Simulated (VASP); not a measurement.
Collinear spin orders of NiPt3 (space group Pm-3m), each at the geometry relaxed in the ferromagnetic state (one order's cell is shown).

Input:

```
CELL_PARAMETERS angstrom
      3.87254     0.00000     0.00000
      0.00000     3.87254     0.00000
      0.00000     0.00000     3.87254
ATOMIC_POSITIONS crystal
  Ni 0.00000 0.00000 0.00000
  Pt 0.00000 0.50000 0.50000
  Pt 0.50000 0.00000 0.50000
  Pt 0.50000 0.50000 0.00000
```

Computed with PBE GGA, VASP's PBE PAW potentials (set 64) (plane waves; VASP 6.6.1). Numerical set-up: 400 eV cut-off, 8×8×8 Γ-centred mesh, Gaussian smearing of 0.050 eV, potentials Ni Pt.

The cells have different k-meshes, which leaves a few meV/atom of noise. The run has a spin-polarised start.

Problem. Which of these orders lies lowest, and by how much: moments alternating along a1 (doubled cell); ferromagnetic?

Solution. The order «ferromagnetic» lies lowest, by 12.0 meV/atom.
```json
[
 {"order": "moments alternating along a1 (doubled cell)", "energy over the lowest (meV/atom)": "12.0", "largest site moment (μB)": "0.59"},
 {"order": "ferromagnetic", "energy over the lowest (meV/atom)": "0.0", "largest site moment (μB)": "0.69"}
]
```

The structure comes from a computed database's NiPt3 entry (Pm-3m); how it stands against other phases isn't given here. It was relaxed first.
